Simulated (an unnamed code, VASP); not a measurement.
# AlNF: VASP beside the unnamed code

Contents of INCAR:

```
SYSTEM = AlNF
PREC = Accurate ; ENCUT = 520
EDIFF = 1E-7 ; ISMEAR = 0
SIGMA = 0.05 ; LREAL = .FALSE.
LASPH = .TRUE. ; NELM = 150
ALGO = Fast ; ISIF = 2
LWAVE = .FALSE. ; LCHARG = .FALSE.
ISPIN = 2 ; MAGMOM = 0 0 1
LORBIT = 11 ; LDIPOL = .TRUE.
IDIPOL = 3 ; DIPOL = 0.5 0.5 0.281
GGA = PE ; IVDW = 12
NBANDS = 18
```

KPOINTS

```
Automatic mesh
0
G
  9 9 1
  0 0 0
```

The input POSCAR:

```
AlNF
1.0
    3.1214342925      0.0000000000      0.0000000000
   -1.5607171463      2.7032413935      0.0000000000
    0.0000000000      0.0000000000     17.0000000000
Al N F
1 1 1
Direct
    0.3333333333      0.6666666667      0.2352941176
    0.6666666667      0.3333333333      0.2352941176
    0.4444444444      0.5555555556      0.3723529412
```

Input for the unnamed code:

```yaml
crystal:
  lattice:
    - [3.1214342925, 0.0, 0.0]
    - [-1.5607171463, 2.7032413935, 0.0]
    - [0.0, 0.0, 17.0]
  atoms:
    - { symbol: Al, position: [0.3333333333, 0.6666666667, 0.2352941176] }
    - { symbol: "N", position: [0.6666666667, 0.3333333333, 0.2352941176] }
    - { symbol: F, position: [0.4444444444, 0.5555555556, 0.3723529412], spin: 1.0 }
basis:
  ecutwfc: 420
kpoints:
  mp_grid: { grid: [9, 9, 1] }
hamiltonian:
  xc: pbe
  dispersion: d3bj
scf:
  occupations: { method: gaussian, width: 0.05 }
output:
  forces: true
  eigenvalues: true
  populations: true
magnetization:
  spin_polarized: true
efield:
  axis: 3
  dipole_correction: true
  ramp_width: 0.04
```

Alike in both runs: task single point; functional PBE; dispersion D3(BJ); k mesh 9 × 9 × 1; occupations gaussian, width 0.05 eV; collinear spin.

|  | VASP | unnamed code |
| --- | --- | --- |
| version | VASP 6.6.1 | unnamed code |
| potentials or method | VASP PAW PBE potentials, release 64 (Al, N, F) | scalar-relativistic, plane waves, PAW |
| plane-wave cutoff (eV) | 520 | 420 |
| valence electrons in the cell | 15 | 15 |

|  | VASP | unnamed code | unnamed code less VASP |
| --- | --- | --- | --- |
| gap on the k mesh at the Fermi level (eV) | 0.21 | 0.21 | -0.002 |
| least direct gap on the mesh (eV) | 0.28 | 0.28 | -0.002 |
| rms of the force components (eV/Å) | 1.195 | 1.197 | +0.0021 |
| net moment per atom (μB) | 0.33 | 0.33 | 0.000 |
| size of the moment on the site where the two differ most (μB) | 0.57 | 0.63 | +0.061 |

Site moments also hang on the region over which each program counts them. Atom by atom the forces differ by 0.003 eV/Å (rms over components). With one functional, cell and mesh, what is left measures potentials, basis and numerics.

Cost of the runs:

|  | VASP | unnamed code |
| --- | --- | --- |
| wall time | not given | 22 s |
| run on | 1 core | 1 thread |
| processor | AMD EPYC 9R14 (Zen 4) | Arm Neoverse V1 |
| launch command | `mpirun -np 1 vasp_std > vasp.out` | `dft run input.yaml --threads 1 --pin off --max-ram 3072MiB --backend cpu --events-out ev --progress --plain --runs-dir out` |

Each run was timed once on a host shared with other jobs, which can slow it. A time includes anything else that the run computed. The unnamed code was a development build.
